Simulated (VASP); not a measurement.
LaIO3:

```
O La I
1.0
     4.49684    0.00000    0.00000
     0.00000    4.49684    0.00000
     0.00000    0.00000    4.49684
O La I
3 1 1
Direct
  0.50000 0.50000 0.00000
  0.00000 0.50000 0.50000
  0.50000 0.00000 0.50000
  0.00000 0.00000 0.00000
  0.50000 0.50000 0.50000
```

The cell was built by a generator and needn't be a form met in nature.

| Property | Result |
| --- | --- |
| Program | VASP 6.6.1 |
| Task | relaxation of cell and atoms |
| Functional | PBE |
| Potentials or basis | VASP PAW PBE potentials, release 64 (O, La, I) |
| Cutoff | 600 eV |
| k mesh | 4 × 4 × 4 |
| Occupations | methfessel-paxton, width 0.0331 eV |
| Spin | no spin polarisation |

At the start: pressure -6.1 GPa; volume 18.19 Å³/atom.

**Question.** Where does the relaxation end?

**Answer.** Over 3 steps the energy falls by 24.3 meV/atom and the volume is 16.98 Å³/atom (-6.6 %); space group Pm-3m (No. 221, to 0.05 Å).

The path:
| step | energy change (eV) | largest force (eV/Å) | pressure (GPa) | volume (Å³) |
| --- | --- | --- | --- | --- |
| 1 | 0.0000 | 0.0000 | -6.12 | 90.93 |
| 2 | -0.0901 | 0.0000 | 3.70 | 82.09 |
| 3 | -0.1215 | 0.0000 | -0.01 | 84.92 |

Final structure:
```
O La I
1.0
     4.39537    0.00000    0.00000
     0.00000    4.39537    0.00000
     0.00000    0.00000    4.39537
O La I
3 1 1
Cartesian
  2.1977 2.1977 0.0000
  0.0000 2.1977 2.1977
  2.1977 0.0000 2.1977
  0.0000 0.0000 0.0000
  2.1977 2.1977 2.1977
```

The PBE cell relaxation behind this (5 atoms in its input) needed 2 min on one MPI rank of Intel Xeon Platinum 8488C (Sapphire Rapids). Launch command: `mpirun -np 1 vasp_std > vasp.out`. The host was shared with other jobs.
